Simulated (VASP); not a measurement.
Level of theory: PBEsol GGA, VASP's PBE PAW potentials (set 64) (plane waves; VASP).

A VASP calculation is set up with these files.

POSCAR:
```
SrMgH4
1
    1.9671094196    -6.6132344533     0.0000000000
    1.9671094196     6.6132344533     0.0000000000
    0.0000000000     0.0000000000     5.5118709818
Sr Mg H
2 2 8
Direct
  0.1503646420   0.8496353580   0.2464455116
  0.8496353580   0.1503646420   0.7464455116
  0.4149321884   0.5850678116   0.2772481920
  0.5850678116   0.4149321884   0.7772481920
  0.3264265167   0.6735734833   0.0094921062
  0.6735734833   0.3264265167   0.5094921062
  0.3031208490   0.6968791510   0.4949220632
  0.6968791510   0.3031208490   0.9949220632
  0.0725619709   0.9274380291   0.8009808755
  0.9274380291   0.0725619709   0.3009808755
  0.5414664882   0.4585335118   0.1699112516
  0.4585335118   0.5414664882   0.6699112516
```

KPOINTS:
```
Automatic mesh
0
Gamma
7 7 5
0 0 0
```

INCAR:
```
ISMEAR = 0   # Gaussian
ISIF = 2
LASPH = T
ALGO = Normal   # blocked Davidson
LWAVE = F
ENCUT = 400   # plane-wave cut-off (eV)
NELM = 100   # most electronic steps
EDIFF = 1E-7
PREC = Accurate
SYSTEM = SrMgH4
DIPOL = 0.123 0.137 0.151
LCALCPOL = T
LMAXMIX = 4   # l cut-off of mixed one-centre charges
LREAL = F
SIGMA = 0.01   # width (eV)
LCHARG = F
GGA = PS   # PBEsol
```

POTCAR, in this order: Sr_sv Mg H (PBE.64 set). Program: vasp_std.

The resulting files:

### OSZICAR
```
       N       E                     dE             d eps       ncg     rms          rms(c)
DAV:   1     0.118237155281E+03    0.11824E+03   -0.12300E+04  2216   0.977E+02
DAV:   2    -0.292524331354E+02   -0.14749E+03   -0.14103E+03  2861   0.224E+02
DAV:   3    -0.402907561732E+02   -0.11038E+02   -0.11006E+02  3648   0.517E+01
DAV:   4    -0.406275320813E+02   -0.33678E+00   -0.33632E+00  3237   0.772E+00
DAV:   5    -0.406330322865E+02   -0.55002E-02   -0.55001E-02  3243   0.860E-01    0.258E+01
DAV:   6    -0.387203810709E+02    0.19127E+01   -0.15509E+00  2733   0.536E+00    0.156E+01
DAV:   7    -0.381522812728E+02    0.56810E+00   -0.27211E+00  2754   0.721E+00    0.239E+00
DAV:   8    -0.381372860838E+02    0.14995E-01   -0.23973E-01  3130   0.216E+00    0.692E-01
DAV:   9    -0.381373170297E+02   -0.30946E-04   -0.12889E-02  2957   0.576E-01    0.484E-01
DAV:  10    -0.381373580248E+02   -0.40995E-04   -0.22769E-03  3329   0.269E-01    0.172E-01
DAV:  11    -0.381372978733E+02    0.60151E-04   -0.69525E-04  2814   0.148E-01    0.833E-02
DAV:  12    -0.381373047478E+02   -0.68745E-05   -0.75082E-05  2868   0.448E-02    0.409E-02
DAV:  13    -0.381373034369E+02    0.13109E-05   -0.13626E-05  2810   0.172E-02    0.127E-02
DAV:  14    -0.381373041260E+02   -0.68909E-06   -0.23089E-06  2949   0.779E-03    0.533E-03
DAV:  15    -0.381373040985E+02    0.27476E-07   -0.15436E-07  2237   0.227E-03
   1 F= -.38137304E+02 E0= -.38137304E+02  d E =-.320784E-23
```

### OUTCAR
```
------------------------ aborting loop because EDIFF is reached ----------------------------------------
  FORCE on cell =-STRESS in cart. coord.  units (eV):
  Direction    XX          YY          ZZ          XY          YZ          ZX
  --------------------------------------------------------------------------------------
  Total        0.4250669      1.1596742     -0.9382926      0.0000000      0.0000000      0.0000000
  in kB        4.7489367     12.9561239    -10.4828025      0.0000000      0.0000000      0.0000000
  external PRESSURE =       2.4074194 kB  Pullay stress =       0.0000000 kB
  volume of cell :      143.41
      direct lattice vectors                 reciprocal lattice vectors
     1.967109420 -6.613234453  0.000000000     0.254180065 -0.075605969  0.000000000
     1.967109420  6.613234453  0.000000000     0.254180065  0.075605969  0.000000000
     0.000000000  0.000000000  5.511870982     0.000000000  0.000000000  0.181426598
 POSITION                                       TOTAL-FORCE (eV/Angst)
 -----------------------------------------------------------------------------------
      1.96711      4.62444      1.35838         0.000000     -0.044705     -0.041773
      1.96711     -4.62444      4.11431         0.000000      0.044705     -0.041773
      1.96711      1.12515      1.52816         0.000000      0.338537      0.381399
      1.96711     -1.12515      4.28409         0.000000     -0.338537      0.381399
      1.96711      2.29576      0.05232         0.000000     -0.002602      0.001303
      1.96711     -2.29576      2.80825         0.000000      0.002602      0.001303
      1.96711      2.60402      2.72795         0.000000      0.110796     -0.028444
      1.96711     -2.60402      5.48388         0.000000     -0.110796     -0.028444
      1.96711      5.65350      4.41490         0.000000     -0.047980      0.173875
      1.96711     -5.65350      1.65897         0.000000      0.047980      0.173875
      1.96711     -0.54846      0.93653         0.000000     -0.445120     -0.486361
      1.96711      0.54846      3.69246         0.000000      0.445120     -0.486361
 -----------------------------------------------------------------------------------
    total drift:                                0.000000     -0.000000     -0.000406
  FREE ENERGIE OF THE ION-ELECTRON SYSTEM (eV)
  ---------------------------------------------------
  free  energy   TOTEN  =       -38.1373040985 eV

  energy  without entropy=      -38.1373040985  energy(sigma->0) =      -38.13730410

            Ionic dipole moment: p[ion]=(    -4.56369    -2.96273   -21.18479 ) |e| Angst

 Total electronic dipole moment: p[elc]=(     0.00000    -0.00000     0.82660 ) |e| Angst
```
(Selected blocks of OUTCAR.)

The structure comes from a computed database's SrMgH4 entry (Cmc2_1); how it stands against other phases isn't given here. The atoms here don't sit at their relaxed places: they are moved a fraction 0.3 of the way from the polar structure towards a centrosymmetric one, as one point of a polarization path, so large forces remain.
